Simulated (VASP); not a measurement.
Level of theory: r2SCAN meta-GGA, VASP's PBE PAW potentials (set 64) (plane waves; VASP 6.6.1).

Input for VASP

KPOINTS:
```
Automatic mesh
0
Gamma
  9 9 9
```

**INCAR**
```
! general
SYSTEM   =  Be2C
PREC     =  Accurate
ENCUT    =  520   ! plane-wave cut-off (eV)
LREAL    =  .FALSE.
LASPH    =  .TRUE.

! electronic loop
EDIFF    =  1E-7   ! SCF stop (eV)
NELM     =  100   ! most electronic steps
ALGO     =  Normal
LMIXTAU  =  .TRUE.

! smearing
ISMEAR   =  0
SIGMA    =  0.05

! functional
METAGGA  =  R2SCAN

! ions
ISIF     =  2   ! forces and stress, cell fixed

! output
LWAVE    =  .FALSE.
LCHARG   =  .FALSE.
```

POSCAR:
```
Be2C
1
    0.0000000000     2.1640810316     2.1640810316
    2.1640810316     0.0000000000     2.1640810316
    2.1640810316     2.1640810316     0.0000000000
Be C
2 1
Direct
  0.2500000000   0.2500000000   0.2500000000
  0.7500000000   0.7500000000   0.7500000000
  0.0000000000   0.0000000000   0.0000000000
```

POTCAR, in this order: Be C (PBE.64 set). Program: vasp_std.

What VASP printed:

**OSZICAR**
```
       N       E                     dE             d eps       ncg     rms          rms(c)
DAV:   1     0.324734144243E+01    0.32473E+01   -0.42495E+03   560   0.949E+02
DAV:   2    -0.213272024027E+02   -0.24575E+02   -0.23177E+02   896   0.134E+02
DAV:   3    -0.216428216583E+02   -0.31562E+00   -0.30830E+00   656   0.164E+01
DAV:   4    -0.216447024811E+02   -0.18808E-02   -0.18808E-02   912   0.125E+00
DAV:   5    -0.216447035069E+02   -0.10259E-05   -0.10258E-05   656   0.167E-02    0.517E+00
DAV:   6    -0.193141445966E+02    0.23306E+01   -0.32050E+00   688   0.121E+01    0.288E+00
DAV:   7    -0.193288629795E+02   -0.14718E-01   -0.47430E-01   688   0.485E+00    0.859E-01
DAV:   8    -0.193075905401E+02    0.21272E-01   -0.38584E-01   624   0.537E+00    0.126E+00
DAV:   9    -0.194646647723E+02   -0.15707E+00   -0.96572E-02   560   0.318E+00    0.127E-01
DAV:  10    -0.194703000590E+02   -0.56353E-02   -0.10796E-02   600   0.939E-01    0.139E-01
DAV:  11    -0.194699162590E+02    0.38380E-03   -0.14227E-04   792   0.126E-01    0.127E-01
DAV:  12    -0.194710213496E+02   -0.11051E-02   -0.78075E-04   576   0.308E-01    0.345E-02
DAV:  13    -0.194711539441E+02   -0.13259E-03   -0.32522E-05   840   0.665E-02    0.304E-02
DAV:  14    -0.194711610711E+02   -0.71269E-05   -0.78561E-07   744   0.817E-03    0.312E-02
DAV:  15    -0.194711580312E+02    0.30399E-05   -0.22783E-06   616   0.160E-02    0.543E-03
DAV:  16    -0.194711542459E+02    0.37853E-05   -0.17058E-06   816   0.976E-03    0.151E-03
DAV:  17    -0.194711560956E+02   -0.18497E-05   -0.30377E-08   312   0.223E-03    0.106E-03
DAV:  18    -0.194711545237E+02    0.15719E-05   -0.14895E-08   328   0.145E-03    0.209E-04
DAV:  19    -0.194711554026E+02   -0.87897E-06   -0.27469E-09   304   0.668E-04    0.212E-04
DAV:  20    -0.194711551300E+02    0.27262E-06   -0.65014E-10   328   0.247E-04    0.763E-05
DAV:  21    -0.194711552272E+02   -0.97172E-07   -0.11187E-09   296   0.262E-04
   1 F= -.19471155E+02 E0= -.19471155E+02  d E =-.108093E-15
```

File OUTCAR:
```
------------------------ aborting loop because EDIFF is reached ----------------------------------------
  FORCE on cell =-STRESS in cart. coord.  units (eV):
  Direction    XX          YY          ZZ          XY          YZ          ZX
  --------------------------------------------------------------------------------------
  Total       -0.0029777     -0.0029777     -0.0029777     -0.0000000     -0.0000000      0.0000000
  in kB       -0.2353673     -0.2353673     -0.2353673     -0.0000000     -0.0000000      0.0000000
  external PRESSURE =      -0.2353673 kB  Pullay stress =       0.0000000 kB
  volume of cell :       20.27
      direct lattice vectors                 reciprocal lattice vectors
     0.000000000  2.164081032  2.164081032    -0.231044953  0.231044953  0.231044953
     2.164081032  0.000000000  2.164081032     0.231044953 -0.231044953  0.231044953
     2.164081032  2.164081032  0.000000000     0.231044953  0.231044953 -0.231044953
 POSITION                                       TOTAL-FORCE (eV/Angst)
 -----------------------------------------------------------------------------------
      1.08204      1.08204      1.08204         0.000000      0.000000      0.000000
      3.24612      3.24612      3.24612        -0.000000      0.000000     -0.000000
      0.00000      0.00000      0.00000         0.000000     -0.000000      0.000000
 -----------------------------------------------------------------------------------
    total drift:                               -0.000000     -0.000000     -0.000000
  FREE ENERGIE OF THE ION-ELECTRON SYSTEM (eV)
  ---------------------------------------------------
  free  energy   TOTEN  =       -19.4711552272 eV

  energy  without entropy=      -19.4711552272  energy(sigma->0) =      -19.47115523
```
(Selected blocks of OUTCAR.)

The compound is Be2C in the antifluorite structure. It was relaxed first.
